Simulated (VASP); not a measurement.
# LaLuN2 (P2) in VASP: single point with PBEsol

Aim: the single point of LaLuN2 with PBEsol.

All numbers are computed with VASP 6.6.1; they aren't measurements. Logs are shortened: lines on timing, memory, paths and dates and some standing lists are left out, and cuts for length are marked.

**1. The cell of the first run**

The structure is monoclinic, space group P2 (No. 3). Conventional cell: a = 6.040 Å, b = 3.544 Å, c = 6.040 Å, α = 90.00°, β = 90.00°, γ = 90.00°. Within 3.0 Å of Lu (site symmetry 1) lie 4 N at 2.24 to 2.25 Å. Within 3.2 Å of La (site symmetry 1) lie 6 N at 2.40 to 3.09 Å. Within 3.1 Å of N (site symmetry 2) lie 2 Lu at 2.24 Å and 2 La at 2.40 Å and 4 N at 3.02 to 3.04 Å. N (site symmetry 2) has 2 Lu at 2.24 Å and 4 La at 2.44 to 3.09 Å and 4 N at 3.02 to 3.04 Å within 3.1 Å. Within 3.1 Å of N (site symmetry 2) lie 2 Lu at 2.25 Å and 2 La at 2.40 Å and 4 N at 3.02 to 3.04 Å. Within 3.1 Å of N (site symmetry 2) lie 2 Lu at 2.25 Å and 4 La at 2.46 to 3.01 Å and 4 N at 3.02 to 3.04 Å.

**2. Single point, PBEsol (atoms displaced along a vibrational mode)**

Input file INCAR:

```
ALGO = Normal
EDIFF = 1E-6
ENCUT = 520
GGA = PS
ISIF = 2
ISMEAR = 0
LASPH = True
LCHARG = True
LELF = True
LREAL = False
LVHAR = True
LWAVE = False
NBANDS = 56
NELM = 100
PREC = Accurate
SIGMA = 0.02
```

Input file KPOINTS:

```
k-points
0
Gamma
  8 6 6
```

Input file POSCAR:

```
LaLuN2
1.0
    0.0000000000      0.0000000000     -3.5439062354
   -4.2711669092     -4.2711669092      0.0000000000
   -4.2711669092      4.2711669092      0.0000000000
Lu La N
2 2 4
Direct
    0.7815980506      0.2372896077      0.2470212575
    0.7815980506      0.7627103923      0.7529787425
    0.2846734090      0.7342640454      0.2536877978
    0.2846734090      0.2657359546      0.7463122022
    1.0053702285      0.0000000000      0.5000000000
    0.9283583119      0.5000000000      0.0000000000
    1.0289426621      0.0000000000      0.0000000000
    0.9047858784      0.5000000000      0.5000000000
```

Potentials or basis: VASP PAW PBE potentials, release 64 (Lu, La, N).

The run is started by

```
$ cat potpaw_PBE.64/Lu/POTCAR potpaw_PBE.64/La/POTCAR potpaw_PBE.64/N/POTCAR > POTCAR
$ mpirun -np 1 vasp_std > vasp.out
```

OUTCAR:

```text
EDIFF = 1E-6
   ENCUT = 520
   GGA = PS
   ISIF = 2
   ISMEAR = 0
   LASPH = True
   LREAL = False
   NELM = 100
   PREC = Accurate

 ion  position               nearest neighbor table
   1  0.782  0.237  0.247-   6 2.24   5 2.24   8 2.25   7 2.25   3 3.48   3 3.49   4 3.50   4 3.50
                             4 3.51   3 3.51   4 3.52   3 3.52
   2  0.782  0.763  0.753-   6 2.24   5 2.24   8 2.25   7 2.25   4 3.48   4 3.49   3 3.50   3 3.50
                             3 3.51   4 3.51   3 3.52   4 3.52
   3  0.285  0.734  0.254-   7 2.40   5 2.40   6 2.44   8 2.46   1 3.48   1 3.49   2 3.50   2 3.50
                             2 3.51   1 3.51   2 3.52   1 3.52
   4  0.285  0.266  0.746-   7 2.40   5 2.40   6 2.44   8 2.46   2 3.48   2 3.49   1 3.50   1 3.50
                             1 3.51   2 3.51   1 3.52   2 3.52
   5  0.005  0.000  0.500-   1 2.24   2 2.24   3 2.40   4 2.40
   6  0.928  0.500  0.000-   1 2.24   2 2.24   3 2.44   4 2.44
   7  0.029  0.000  0.000-   1 2.25   2 2.25   3 2.40   4 2.40
   8  0.905  0.500  0.500-   1 2.25   2 2.25   3 2.46   4 2.46

  LATTYP: Found a simple tetragonal cell.
 ALAT       =     6.0403421701
 C/A-ratio  =     0.5867062056

  Lattice vectors:

 A1 = (  -4.2711669092,  -4.2711669092,   0.0000000000)
 A2 = (  -4.2711669092,   4.2711669092,   0.0000000000)
 A3 = (   0.0000000000,   0.0000000000,  -3.5439062354)

Analysis of symmetry for initial positions (statically):
=====================================================================
 Subroutine PRICEL returns:
 Original cell was already a primitive cell.

 Routine SETGRP: Setting up the symmetry group for a
 simple tetragonal supercell.

 Subroutine GETGRP returns: Found  2 space group operations
 (whereof  2 operations were pure point group operations)
 out of a pool of 16 trial point group operations.

The static configuration has the point symmetry C_2 .

Analysis of symmetry for dynamics (positions and initial velocities):
=====================================================================
 Subroutine PRICEL returns:
 Original cell was already a primitive cell.

 Routine SETGRP: Setting up the symmetry group for a
 simple tetragonal supercell.

 Subroutine GETGRP returns: Found  2 space group operations
 (whereof  2 operations were pure point group operations)
 out of a pool of 16 trial point group operations.

The dynamic configuration has the point symmetry C_2 .

 Subroutine INISYM returns: Found  2 space group operations
[... 115 lines left out ...]
   ISIF   =      2    stress and relaxation
   ISYM   =      2    0-nonsym 1-usesym 2-fastsym
   POTIM  = 0.5000    time-step for ionic-motion
   TEBEG  =    0.0;   TEEND  =   0.0 temperature during run
   PSTRESS=    0.0 pullay stress
   NELECT =      92.0000    total number of electrons
   NUPDOWN=      -1.0000    fix difference up-down
   EMIN   =  10.00;   EMAX   =-10.00  energy-range for DOS
   EFERMI =   0.00;   METHOD = LEGACY
   ISMEAR =     0;   SIGMA  =   0.02  broadening in eV -4-tet -1-fermi 0-gaus
   EFERMI_NEDOS =   21; number of points for ismear=-14 and -15
   IALGO  =     38    algorithm
   IMIX   =      4    mixing-type and parameters
     AMIX     =   0.40;   BMIX     =  1.00
     AMIX_MAG =   1.60;   BMIX_MAG =  1.00
  volume/ion in A,a.u.               =      16.16       109.07
  Fermi-wavevector in a.u.,A,eV,Ry     =   1.461512  2.761857 29.062274  2.136017
  Thomas-Fermi vector in A             =   2.577835
   LORBIT       =      0    0 simple, 1 ext, 2 COOP (PROOUT), +10 PAW based schemes
   GGA     = PS    functional components
   LHFCALC =     F    Hartree Fock is set to
   AEXX    =    0.0000 exact exchange contribution
   IVDW    =     0    specifies the selected vdW correction
   LEPSILON=     F    determine dielectric tensor
   LRPA    =     F    only Hartree local field effects (RPA)
 non-spin polarized calculation
 Gauss-broadening in eV      SIGMA  =   0.02
  energy-cutoff  :      520.00
  volume of cell :      129.30
 maximum number of plane-waves:      3520
 NGX is ok and might be reduce to    28
   NGX = 13   NGY = 23   NGZ = 23

 number of electron      92.0000010 magnetization

 Free energy of the ion-electron system (eV)
  ---------------------------------------------------
  ext. energy  EPLUGINS =         0.00000000
  ---------------------------------------------------
  free energy    TOTEN  =       -65.37603224 eV

  energy without entropy =      -65.37603224  energy(sigma->0) =      -65.37603224

 E-fermi :   6.4492     XC(G=0): -11.5140

 val. band max:        6.2138810982   @ k =   0.0000   0.5000   0.0000
 cond. band min:       6.6299160901   @ k =   0.0000   0.0000   0.0000
 fundamental gap:      0.4160349919
 Fermi energy:         6.4491502895

 k-point     1 :       0.0000    0.0000    0.0000
  band No.  band energies     occupation
      1     -48.8708      2.00000
      2     -48.8692      2.00000
      3     -24.8750      2.00000
      4     -24.8165      2.00000
      5     -19.7830      2.00000
      6     -19.7713      2.00000
[... 1405 lines left out ...]
     55      10.2773      0.00000
     56      10.3264      0.00000

 [... further k-points ...]

------------------------ aborting loop because EDIFF is reached ----------------------------------------

  FORCE on cell =-STRESS in cart. coord.  units (eV):
  Direction    XX          YY          ZZ          XY          YZ          ZX
  --------------------------------------------------------------------------------------
  -------------------------------------------------------------------------------------
  Total       -0.1649545      0.2366592     -0.2586288     -0.2789469      0.0000000      0.0000000
  in kB       -2.0439463      2.9324367     -3.2046611     -3.4564230      0.0000000      0.0000000
  external PRESSURE =      -0.7720569 kB  Pullay stress =       0.0000000 kB

 VOLUME and BASIS-vectors are now :
 -----------------------------------------------------------------------------
  energy-cutoff  :      520.00
  volume of cell :      129.30
      direct lattice vectors                 reciprocal lattice vectors
     0.000000000  0.000000000 -3.543906235     0.000000000  0.000000000 -0.282174508
    -4.271166909 -4.271166909  0.000000000    -0.117064027 -0.117064027  0.000000000
    -4.271166909  4.271166909  0.000000000    -0.117064027  0.117064027  0.000000000

 POSITION                                       TOTAL-FORCE (eV/Angst)
 -----------------------------------------------------------------------------------
     -2.06857      0.04157     -2.76991         0.292491      0.172584      0.013238
     -6.47376     -0.04157     -2.76991        -0.292491     -0.172584      0.013238
     -4.21971     -2.05262     -1.00886         0.169864      0.249803      0.039974
     -4.32263      2.05262     -1.00886        -0.169864     -0.249803      0.039974
     -2.13558      2.13558     -0.01903         0.000000      0.000000     -0.050530
     -2.13558     -2.13558     -3.29001         0.000000      0.000000      0.018501
      0.00000      0.00000     -0.10257         0.000000      0.000000     -0.106996
     -4.27117      0.00000     -3.20648         0.000000      0.000000      0.032601
 -----------------------------------------------------------------------------------
    total drift:                                0.000010     -0.000010      0.001020

  FREE ENERGIE OF THE ION-ELECTRON SYSTEM (eV)
  ---------------------------------------------------
  free  energy   TOTEN  =       -65.3760322409 eV

  energy  without entropy=      -65.3760322409  energy(sigma->0) =      -65.37603224
```

OSZICAR:

```text
N       E                     dE             d eps       ncg     rms          rms(c)
DAV:   1     0.104232465966E+04    0.10423E+04   -0.30813E+04 15576   0.439E+03
DAV:   2     0.235871681180E+03   -0.80645E+03   -0.73116E+03 14752   0.788E+02
DAV:   3    -0.176431383190E+02   -0.25351E+03   -0.24360E+03 15680   0.318E+02
DAV:   4    -0.706655668193E+02   -0.53022E+02   -0.51348E+02 17968   0.116E+02
DAV:   5    -0.759951797383E+02   -0.53296E+01   -0.52734E+01 20728   0.393E+01    0.214E+01
DAV:   6    -0.645112965491E+02    0.11484E+02   -0.76441E+01 19240   0.857E+01    0.886E+00
DAV:   7    -0.654852859484E+02   -0.97399E+00   -0.18894E+01 20480   0.260E+01    0.647E+00
DAV:   8    -0.654549391286E+02    0.30347E-01   -0.45139E+00 22224   0.141E+01    0.260E+00
DAV:   9    -0.653709365692E+02    0.84003E-01   -0.16291E+00 19696   0.122E+01    0.134E+00
DAV:  10    -0.653736845002E+02   -0.27479E-02   -0.26329E-01 19760   0.556E+00    0.637E-01
DAV:  11    -0.653751296588E+02   -0.14452E-02   -0.94096E-02 18992   0.162E+00    0.206E-01
DAV:  12    -0.653762093643E+02   -0.10797E-02   -0.11876E-02 20800   0.686E-01    0.127E-01
DAV:  13    -0.653759762027E+02    0.23316E-03   -0.19361E-03 19480   0.497E-01    0.488E-02
DAV:  14    -0.653760353550E+02   -0.59152E-04   -0.94326E-04 20600   0.163E-01    0.286E-02
DAV:  15    -0.653760276953E+02    0.76597E-05   -0.12587E-04 19104   0.129E-01    0.132E-02
DAV:  16    -0.653760332554E+02   -0.55601E-05   -0.38160E-05 17568   0.100E-01    0.138E-02
DAV:  17    -0.653760317547E+02    0.15007E-05   -0.26749E-05 18016   0.501E-02    0.439E-03
DAV:  18    -0.653760322409E+02   -0.48620E-06   -0.71462E-06 14072   0.178E-02
   1 F= -.65376032E+02 E0= -.65376032E+02  d E =-.130394E-39
```

stdout:

```text
POSCAR found type information on POSCAR LuLaN
 POSCAR found :  3 types and       8 ions
 scaLAPACK will be used
 -----------------------------------------------------------------------------
|                                                                             |
|                                                                             |
|     You enforced a specific xc type in the INCAR file but a different       |
|     I HOPE YOU KNOW WHAT YOU ARE DOING!                                     |
|                                                                             |
 -----------------------------------------------------------------------------

 LDA part: xc-table for (Slater+PW92), standard interpolation
 POSCAR, INCAR and KPOINTS ok, starting setup
 FFT: planning ... GRIDC
 FFT: planning ... GRID_SOFT
 FFT: planning ... GRID
 WAVECAR not read
 entering main loop
```

Run time: 12 min. Hardware: 1 thread of Intel Xeon Platinum 8488C (Sapphire Rapids), shared host; peak memory 0.73 GiB.

Results:

| Quantity | Value |
| --- | --- |
| Free energy | -65.3760 eV |
| Pressure | -0.1 GPa |
| Largest force | 0.340 eV/Å |
| Band gap on the k mesh | 0.42 eV (least direct gap 0.70 eV) |

Forces on the atoms (eV/Å):
```
Lu   0.292  0.173  0.013
Lu  -0.292 -0.173  0.013
La   0.170  0.250  0.040
La  -0.170 -0.250  0.040
N    0.000  0.000 -0.051
N    0.000  0.000  0.019
N    0.000  0.000 -0.107
N    0.000  0.000  0.033
```

Levels at points of the mesh, in eV from the valence-band top:
```
           k point  band 44  band 45  band 46  band 47  band 48  band 49
(0.00, 0.00, 0.00)    -1.00    -0.50    -0.28     0.42     0.79     1.56
(0.50, 0.00, 0.00)    -1.22    -1.17    -1.04     0.78     2.70     3.23
(0.00, 0.50, 0.00)    -1.56    -0.58     0.00     0.92     1.23     2.00
(0.00, 0.00, 0.50)    -1.60    -0.53    -0.41     1.16     1.20     2.38
(0.50, 0.50, 0.00)    -1.81    -0.47    -0.44     1.23     2.38     2.75
(0.50, 0.00, 0.50)    -1.89    -0.48    -0.47     1.65     1.88     2.98
(0.00, 0.50, 0.50)    -1.37    -0.88    -0.81     0.43     0.49     2.23
(0.50, 0.50, 0.50)    -1.92    -1.15    -1.14     2.26     2.45     3.07
```

Caveat: the cell differs from its parent crystal (atoms displaced along a vibrational mode); the PAW data sets were made with another functional, which shifts forces and pressure a little; spin-orbit coupling is left out, which moves the levels of the heavy elements.
